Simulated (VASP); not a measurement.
Relaxed, unreconstructed slabs of ZrO2 (fluorite). Calculation: PBEsol GGA, VASP's PBE PAW potentials (set 64) (plane waves; VASP).

Slab and bulk use different k-meshes, so the surface energy is good to a few per cent at best.

Q: Order the faces (110) [18 atoms], (111) [12 atoms] by surface energy, lowest first.

A: (111) [12 atoms] (0.99 J/m²), (110) [18 atoms] (1.37 J/m²)

The cell is a thin slab with vacuum, built from ZrO2 (fluorite, the high-temperature cubic form, which is unstable at 0 K; the monoclinic form is the stable one).
